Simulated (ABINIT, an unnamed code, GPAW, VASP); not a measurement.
## MgS (Fm-3m, 2 atoms in the cell) computed with different codes at matched settings

Self-consistent single point.

```
MgS
1.0
    0.00000     2.58050     2.58050
    2.58050     0.00000     2.58050
    2.58050     2.58050     0.00000
Mg S
1 1
Direct
  0.00000   0.00000   0.00000
  0.50000   0.50000   0.50000
```

Shared settings, as the unnamed code writes them: kpoints.mp_grid.grid = 9 9 9; scf.occupations.method = fermi_dirac; scf.occupations.width = 0.0007 Ry. Potentials and cutoffs stand in the table.

```tsv
code	model	pressure (GPa)	gap on the mesh (eV)	cutoff
VASP	LDA (PZ), VASP's LDA PAW potentials (set 64)	-2.24	2.746	300 eV
unnamed code	LDA (PW92), default PAW files made with PBE	-1.50	2.742	30.9 Ry
ABINIT	LDA (PW92), norm-conserving pseudopotentials (PseudoDojo nc-sr-04 LDA standard)	-1.40	2.745	42 Ha
GPAW	LDA (Perdew-Wang 92), GPAW PAW datasets LDA (gpaw-data 1.0.1)	-1.46	2.748	800 eV
```

Gaps are read on the mesh.

The spread over the programs that give each value: pressure within 0.84 GPa; gap on the mesh within 0.006 eV.

The unnamed code's pressure is given at a fixed set of plane waves, as the other plane-wave codes print theirs. The same LDA comes in different parametrisations, which differ slightly.

VASP's run is marked for a possible Pulay error in its stress at this cutoff; no cutoff test was made.

The starting cell has typed, rounded lattice constants, without a prior relaxation at this level. Its lattice was rescaled by a random factor within 2.5 % of one.

Left out of this page: CP2K, Elk, FLEUR and SIESTA (not drawn, or without a comparable value).

Keys are those of the unnamed code.
